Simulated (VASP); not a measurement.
# BPWS2 (an interface model) in VASP: relaxation of the atoms with r2SCAN+rVV10

Aim: the relaxation of the atoms of BPWS2 (an interface model) with r2SCAN+rVV10.

Program: VASP 6.6.1. These are calculated values, not measurements. Logs are shortened: lines on timing, memory, paths and dates and some standing lists are left out, and cuts for length are marked.

### Step 1. The cell of the first run

The cell holds layers of an interface, 5 atoms: a = 3.186 Å, b = 3.186 Å, c = 21.340 Å, α = 90.00°, β = 90.00°, γ = 120.00°.

### Step 2. Relaxation of the atoms, r2SCAN+rVV10

Input file POSCAR:

```
BPWS2
1.0
    3.1860458849      0.0000000000      0.0000000000
   -1.5930229425      2.7591966438      0.0000000000
    0.0000000000      0.0000000000     21.3400000000
S W B P
2 1 1 1
Selective dynamics
Direct
    0.6666670000      0.3333330000      0.3514526710  F F T
    0.6666670000      0.3333330000      0.4985941893  T T T
    0.3333330000      0.6666670000      0.4250234302  T T T
    0.0000000000      0.0000000000      0.6485473290  F F T
    0.3333330000      0.6666670000      0.6485473290  T T T
```

Input file INCAR.step1:

```
ALGO = Normal
DIPOL = 0.5 0.5 0.514
EDIFF = 1E-5
EDIFFG = -0.01
ENCUT = 500
GGA = PE
GGA_COMPAT = False
IBRION = 2
IDIPOL = 3
ISMEAR = 0
LASPH = True
LCHARG = False
LDIPOL = True
LREAL = False
LWAVE = True
NELM = 120
NELMDL = -8
NELMIN = 4
NSW = 100
PREC = Accurate
SIGMA = 0.04
```

Input file INCAR.step2:

```
ALGO = Normal
BPARAM = 11.95
CPARAM = 0.0093
DIPOL = 0.5 0.5 0.514
EDIFF = 1E-7
EDIFFG = -0.006
ENCUT = 500
GGA_COMPAT = False
IBRION = 2
IDIPOL = 3
ISIF = 2
ISMEAR = 0
ISTART = 1
IVDW_NL = 2
LASPH = True
LCHARG = False
LDIPOL = True
LMIXTAU = True
LREAL = False
LUSE_VDW = True
LWAVE = False
METAGGA = R2SCAN
NELM = 120
NELMIN = 4
NSW = 90
PREC = Accurate
SIGMA = 0.04
```

Input file KPOINTS:

```
k-points
0
Gamma
  12 12 1
```

Potentials or basis: VASP PAW PBE potentials, release 64 (S, W_sv, B, P).

Run with:

```sh
$ cat potpaw_PBE.64/S/POTCAR potpaw_PBE.64/W_sv/POTCAR potpaw_PBE.64/B/POTCAR potpaw_PBE.64/P/POTCAR > POTCAR
$ cp INCAR.step1 INCAR
$ mpirun -np 1 vasp_std > vasp.out
$ cp INCAR.step2 INCAR
$ mpirun -np 1 vasp_std > vasp.out
```

OUTCAR:

```text
BPARAM = 11.95
   EDIFF = 1E-7
   EDIFFG = -0.006
   ENCUT = 500
   IBRION = 2
   ISIF = 2
   ISMEAR = 0
   ISTART = 1
   IVDW_NL = 2
   LASPH = True
   LREAL = False
   METAGGA = R2SCAN
   NELM = 120
   NELMIN = 4
   NSW = 90
   PREC = Accurate

 ion  position               nearest neighbor table
   1  0.667  0.333  0.351-   3 2.42   3 2.42   3 2.42
   2  0.667  0.333  0.499-   3 2.42   3 2.42   3 2.42
   3  0.333  0.667  0.425-   2 2.42   1 2.42   2 2.42   1 2.42   2 2.42   1 2.42
   4  0.000  0.000  0.649-   5 1.84   5 1.84   5 1.84
   5  0.333  0.667  0.649-   4 1.84   4 1.84   4 1.84

  LATTYP: Found a hexagonal cell.
 ALAT       =     3.1860458849
 C/A-ratio  =     6.6979575219

  Lattice vectors:

 A1 = (   3.1860458849,   0.0000000000,   0.0000000000)
 A2 = (  -1.5930229425,   2.7591966438,   0.0000000000)
 A3 = (   0.0000000000,   0.0000000000,  21.3400000000)

Analysis of symmetry for initial positions (statically):
=====================================================================
 Subroutine PRICEL returns:
 Original cell was already a primitive cell.

 Routine SETGRP: Setting up the symmetry group for a
 hexagonal supercell.

 Subroutine GETGRP returns: Found  6 space group operations
 (whereof  6 operations were pure point group operations)
 out of a pool of 24 trial point group operations.

The static configuration has the point symmetry C_3v.

Analysis of symmetry for dynamics (positions and initial velocities):
=====================================================================
 Subroutine PRICEL returns:
 Original cell was already a primitive cell.

 Routine SETGRP: Setting up the symmetry group for a
 hexagonal supercell.

 Subroutine GETGRP returns: Found  6 space group operations
 (whereof  6 operations were pure point group operations)
 out of a pool of 24 trial point group operations.

The dynamic configuration has the point symmetry C_3v.

Analysis of constrained symmetry for selective dynamics:
=====================================================================
 Subroutine PRICEL returns:
 Original cell was already a primitive cell.

 Routine SETGRP: Setting up the symmetry group for a
 hexagonal supercell.

 Subroutine GETGRP returns: Found  6 space group operations
 (whereof  6 operations were pure point group operations)
 out of a pool of 24 trial point group operations.

The constrained configuration has the point symmetry C_3v.

 Subroutine INISYM returns: Found  6 space group operations
 (whereof  6 operations are pure point group operations),
 and found     1 'primitive' translations

----------------------------------------------------------------------------------------

                                     Primitive cell

  volume of cell :     187.5984

  direct lattice vectors                    reciprocal lattice vectors
     3.186045885  0.000000000  0.000000000     0.313868675  0.181212166  0.000000000
    -1.593022942  2.759196644  0.000000000     0.000000000  0.362424332  0.000000000
     0.000000000  0.000000000 21.340000000     0.000000000  0.000000000  0.046860356

  length of vectors
     3.186045885  3.186045859 21.340000000     0.362424329  0.362424332  0.046860356

  position of ions in fractional coordinates (direct lattice)
     0.666667000  0.333333000  0.351452671
     0.666667000  0.333333000  0.498594189
     0.333333000  0.666667000  0.425023430
     0.000000000  0.000000000  0.648547329
     0.333333000  0.666667000  0.648547329

  ion indices of the primitive-cell ions
   primitive index   ion index
                 1           1
                 2           2
                 3           3
                 4           4
                 5           5

----------------------------------------------------------------------------------------

[... 24 lines left out ...]
 Following reciprocal coordinates:
            Coordinates               Weight
  0.000000  0.000000  0.000000      1.000000
  0.083333  0.000000  0.000000      6.000000
  0.166667  0.000000  0.000000      6.000000
  0.250000  0.000000  0.000000      6.000000
  0.333333 -0.000000  0.000000      6.000000
  0.416667  0.000000  0.000000      6.000000
[... 11 lines left out ...]
  0.333333  0.250000  0.000000     12.000000
  0.333333  0.333333  0.000000      2.000000
   k-points           NKPTS =     19   k-points in BZ     NKDIM =     19   number of bands    NBANDS=     21
   number of dos      NEDOS =    301   number of ions     NIONS =      5
   total plane-waves  NPLWV =  92160
   dimension x,y,z NGX =    24 NGY =   24 NGZ =  160
   dimension x,y,z NGXF=    48 NGYF=   48 NGZF=  320
   ions per type =               2   1   1   1
   NGX,Y,Z   is equivalent  to a cutoff of  12.52, 12.52, 12.46 a.u.
   NGXF,Y,Z  is equivalent  to a cutoff of  25.05, 25.05, 24.93 a.u.
 SYSTEM =  unknown system
   PREC   = accura    normal or accurate (medium, high low for compatibility)
   ISTART =      1    job   : 0-new  1-cont  2-samecut
   ICHARG =      0    charge: 1-file 2-atom 10-const
   ISPIN  =      1    spin polarized calculation?
   LNONCOLLINEAR =      F non collinear calculations
   LSORBIT =      F    spin-orbit coupling
   LASPH  =      T    aspherical Exc in radial PAW
   ENCUT  =  500.0 eV  36.75 Ry    6.06 a.u.   5.81  5.81 38.91*2*pi/ulx,y,z
   NELM   =    120;   NELMIN=  4; NELMDL=  0     # of ELM steps
   EDIFF  = 0.1E-06   stopping-criterion for ELM
   LREAL  =      F    real-space projection
   EDIFFG = -.6E-02   stopping-criterion for IOM
   NSW    =     90    number of steps for IOM
   IBRION =      2    ionic relax: 0-MD 1-quasi-New 2-CG
   NFREE  =      1    steps in history (QN), initial steepest desc. (CG)
   ISIF   =      2    stress and relaxation
   ISYM   =      2    0-nonsym 1-usesym 2-fastsym
   POTIM  = 0.5000    time-step for ionic-motion
   TEBEG  =    0.0;   TEEND  =   0.0 temperature during run
   PSTRESS=    0.0 pullay stress
   NELECT =      34.0000    total number of electrons
   NUPDOWN=      -1.0000    fix difference up-down
   EMIN   =  10.00;   EMAX   =-10.00  energy-range for DOS
   EFERMI =   0.00;   METHOD = LEGACY
   ISMEAR =     0;   SIGMA  =   0.04  broadening in eV -4-tet -1-fermi 0-gaus
   EFERMI_NEDOS =   21; number of points for ismear=-14 and -15
   IALGO  =     38    algorithm
   IMIX   =      4    mixing-type and parameters
     AMIX     =   0.40;   BMIX     =  1.00
     AMIX_MAG =   1.60;   BMIX_MAG =  1.00
  volume/ion in A,a.u.               =      37.52       253.20
  Fermi-wavevector in a.u.,A,eV,Ry     =   0.926456  1.750748 11.678161  0.858321
  Thomas-Fermi vector in A             =   2.052420
   LORBIT       =      0    0 simple, 1 ext, 2 COOP (PROOUT), +10 PAW based schemes
   METAGGA = R2SCAN    functional components
   LHFCALC =     F    Hartree Fock is set to
   AEXX    =    0.0000 exact exchange contribution
   IVDW_NL    =     2    kernel type
   BPARAM     =11.9500
   IVDW    =     0    specifies the selected vdW correction
   LEPSILON=     F    determine dielectric tensor
   LRPA    =     F    only Hartree local field effects (RPA)
 conjugate gradient relaxation of ions
 non-spin polarized calculation
 Gauss-broadening in eV      SIGMA  =   0.04
  energy-cutoff  :      500.00
  volume of cell :      187.60
 maximum number of plane-waves:      4787
 NGX is ok and might be reduce to    24
   NGX = 11   NGY = 11   NGZ = 77

--------------------------------------- Ionic step        1  -------------------------------------------

 number of electron      34.0000002 magnetization

 Free energy of the ion-electron system (eV)
  ---------------------------------------------------
  ext. energy  EPLUGINS =         0.00000000
  ---------------------------------------------------
  free energy    TOTEN  =       -85.76918045 eV

  energy without entropy =      -85.76918045  energy(sigma->0) =      -85.76918045

------------------------ aborting loop because EDIFF is reached ----------------------------------------

  FORCE on cell =-STRESS in cart. coord.  units (eV):
  Direction    XX          YY          ZZ          XY          YZ          ZX
  --------------------------------------------------------------------------------------
  -------------------------------------------------------------------------------------
  Total       -0.2148768     -0.2148768     -0.3830826      0.0000000      0.0000000      0.0000000
  in kB       -1.8351475     -1.8351474     -3.2717032      0.0000000      0.0000000      0.0000000
  external PRESSURE =      -2.3139994 kB  Pullay stress =       0.0000000 kB
[... 98 lines left out ...]
  FREE ENERGIE OF THE ION-ELECTRON SYSTEM (eV)
  ---------------------------------------------------
  free  energy   TOTEN  =       -85.7725760768 eV

  energy  without entropy=      -85.7725760768  energy(sigma->0) =      -85.77257608

 dipolmoment           0.000000      0.000000      0.003339 electrons x Angstroem

 vacuum level on the upper side and lower side of the slab       (xc-potential included)         0.005         0.135

[... ionic steps 4 to 15 ...]

--------------------------------------- Ionic step       16  -------------------------------------------

 number of electron      34.0000001 magnetization

------------------------ aborting loop because EDIFF is reached ----------------------------------------
[... 73 lines left out ...]
--------------------------------------- Ionic step       18  -------------------------------------------

 number of electron      34.0000001 magnetization

 dipolmoment           0.000000      0.000000     -0.006680 electrons x Angstroem

 Free energy of the ion-electron system (eV)
  ---------------------------------------------------
  ext. energy  EPLUGINS =         0.00000000
  ---------------------------------------------------
  free energy    TOTEN  =       -85.77934097 eV

  energy without entropy =      -85.77934097  energy(sigma->0) =      -85.77934097

 E-fermi :   0.1253     XC(G=0):  -5.3634

 val. band max:       -0.2613412686   @ k =   0.3333   0.3333   0.0000
 cond. band min:       0.7619518684   @ k =   0.3333   0.3333   0.0000
 fundamental gap:      1.0232931370
 Fermi energy:         0.1252615936

 k-point     1 :       0.0000    0.0000    0.0000
  band No.  band energies     occupation
      1     -76.7167      2.00000
      2     -40.3015      2.00000
      3     -40.1523      2.00000
      4     -40.1523      2.00000
      5     -16.2433      2.00000
      6     -14.8113      2.00000
[... 445 lines left out ...]
     20       2.8949      0.00000
     21       3.4834      0.00000

------------------------ aborting loop because EDIFF is reached ----------------------------------------

 vacuum level on the upper side and lower side of the slab       (xc-potential included)        -0.026         0.104

  FORCE on cell =-STRESS in cart. coord.  units (eV):
  Direction    XX          YY          ZZ          XY          YZ          ZX
  --------------------------------------------------------------------------------------
  -------------------------------------------------------------------------------------
  Total        0.0034842      0.0034842     -0.0491064     -0.0000000      0.0000000      0.0000000
  in kB        0.0297565      0.0297565     -0.4193912     -0.0000000      0.0000000      0.0000000
  external PRESSURE =      -0.1199594 kB  Pullay stress =       0.0000000 kB
[... 20 lines left out ...]
  FREE ENERGIE OF THE ION-ELECTRON SYSTEM (eV)
  ---------------------------------------------------
  free  energy   TOTEN  =       -85.7793409668 eV

  energy  without entropy=      -85.7793409668  energy(sigma->0) =      -85.77934097

 reached required accuracy - stopping structural energy minimisation

 vacuum level on the upper side and lower side of the slab         5.078         5.212
```

Wall time 1.6 h (1 thread of Intel Xeon 6975P-C (Granite Rapids), shared host); peak memory 0.75 GiB.

What came out:

```yaml
Free_energy: -85.7793 eV
Energy_gained_by_relaxing: 2.0 meV/atom
Ionic_steps: 18
Band_gap_on_the_k_mesh: 1.02 eV
```

The path:
```tsv
step	energy change (eV)	largest force on free atoms (eV/Å)	pressure (GPa)
1	0.0000	0.2736	-0.23
2	-0.0034	0.0441	0.13
3	-0.0034	0.0546	0.15
4	-0.0037	0.0647	0.15
5	-0.0039	0.1782	0.15
6	-0.0040	0.1769	0.15
7	-0.0042	0.1728	0.14
8	-0.0047	0.1646	0.14
9	-0.0055	0.1484	0.12
10	-0.0070	0.1160	0.09
11	-0.0090	0.0515	0.04
12	-0.0099	0.0745	-0.06
13	-0.0101	0.0424	-0.04
14	-0.0100	0.0855	-0.01
15	-0.0101	0.0145	-0.03
16	-0.0101	0.0098	-0.01
17	-0.0101	0.0107	0.00
18	-0.0102	0.0058	-0.01
```

Final structure:
```
CELL_PARAMETERS angstrom
3.18605 0.00000 0.00000
-1.59302 2.75920 0.00000
0.00000 0.00000 21.34000
ATOMIC_POSITIONS crystal
S 0.66667 0.33333 0.34864
S 0.66667 0.33333 0.49478
W 0.33333 0.66667 0.42168
B 0.00000 0.00000 0.65359
P 0.33333 0.66667 0.65347
```

Levels at points of the mesh, in eV from the valence-band top:
```tsv
k point	band 15	band 16	band 17	band 18	band 19	band 20
(0.00, 0.00, 0.00)	-1.71	-1.71	-0.43	2.57	2.57	2.72
(0.50, 0.00, 0.00)	-1.94	-1.50	-1.12	1.71	2.49	2.97
```

Caveat: the PAW data sets were made with another functional, which shifts forces and pressure a little; spin-orbit coupling is left out, which moves the levels of the heavy elements.
